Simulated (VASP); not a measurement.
An input for the unnamed code (written as the equivalent of a VASP run, and not itself run):

Unnamed-code input:
```yaml
crystal:
  lattice:
    - [4.5794700, 0.0000000, 0.0000000]
    - [0.0000000, 4.5794700, 0.0000000]
    - [0.0000000, 0.0000000, 4.5794700]
  atoms:
    - { symbol: Co, position: [0.1368300, 0.1368300, 0.1368300] }
    - { symbol: Co, position: [0.3631700, 0.8631700, 0.6368300] }
    - { symbol: Co, position: [0.6368300, 0.3631700, 0.8631700] }
    - { symbol: Co, position: [0.8631700, 0.6368300, 0.3631700] }
    - { symbol: Ge, position: [0.8398100, 0.8398100, 0.8398100] }
    - { symbol: Ge, position: [0.6601900, 0.1601900, 0.3398100] }
    - { symbol: Ge, position: [0.3398100, 0.6601900, 0.1601900] }
    - { symbol: Ge, position: [0.1601900, 0.3398100, 0.6601900] }
kpoints:
  mp_grid: { grid: [5, 5, 5] }
hamiltonian:
  xc: pbesol
  pseudopotentials: { kind: paw }
magnetization: { noncollinear: true, spin_orbit: true }
scf:
  occupations: { method: gaussian, width: 0.1 }
  max_iter: 100
output: { forces: true, stress: true, eigenvalues: true }
```

Task: Write the VASP files for the same calculation (PBEsol+SOC).

Result: This is not unique; one that fits is 
File POSCAR:
```
CoGe
9.158940
  0.5000000000   0.0000000000   0.0000000000
  0.0000000000   0.5000000000   0.0000000000
  0.0000000000   0.0000000000   0.5000000000
Co Ge
4 4
Cart
  0.0684150000   0.0684150000   0.0684150000
  0.1815850000   0.4315850000   0.3184150000
  0.3184150000   0.1815850000   0.4315850000
  0.4315850000   0.3184150000   0.1815850000
  0.4199050000   0.4199050000   0.4199050000
  0.3300950000   0.0800950000   0.1699050000
  0.1699050000   0.3300950000   0.0800950000
  0.0800950000   0.1699050000   0.3300950000
```

### KPOINTS
```
Automatic mesh
0
Gamma
5 5 5
0 0 0
```

INCAR:
```
! general
SYSTEM        = CoGe
PREC          = Accurate
ENCUT         = 300
LREAL         = .FALSE.
LASPH         = .TRUE.

! electronic loop
EDIFF         = 1E-6   ! SCF stop (eV)
NELM          = 100
ALGO          = Normal
LMAXMIX       = 4   ! l cut-off of mixed one-centre charges

! smearing
ISMEAR        = 0
SIGMA         = 0.1

! functional
GGA           = PS   ! PBEsol
GGA_COMPAT    = .FALSE.

! spin
MAGMOM        = 0.0 0.0 0.0 0.0 0.0 0.0 0.0 0.0 0.0 0.0 0.0 0.0 0.0 0.0 0.0 0.0 0.0 0.0 0.0 0.0 0.0 0.0 0.0 0.0
LSORBIT       = .TRUE.
LNONCOLLINEAR = .TRUE.

! ions
ISIF          = 2   ! forces and stress, cell fixed

! output
LWAVE         = .FALSE.
LCHARG        = .FALSE.
LORBIT        = 11   ! lm-projected
```

POTCAR, in this order: Co Ge_d (PBE.64 set). Program: vasp_ncl.

What does not carry over: each code has its own PAW files, so the cut-off isn't converted (ENCUT is set for VASP's; basis.ecutwfc is left out, and the unnamed code then takes the one that its files recommend); the unnamed code stops its SCF on the density residual and VASP on the energy change (EDIFF).

The structure comes from a computed database's CoGe entry; how it stands against other phases isn't given here. The cell was not relaxed at this level. The run is one of a series of settings (GGA_COMPAT = .FALSE., LNONCOLLINEAR = .TRUE., LSORBIT = .TRUE., MAGMOM = 0.0 0.0 0.0 0.0 0.0 0.0 0.0 0.0 0.0 0.0 0.0 0.0 0.0 0.0 0.0 0.0 0.0 0.0 0.0 0.0 0.0 0.0 0.0 0.0, program vasp_ncl against the base run), some of them coarse on purpose.
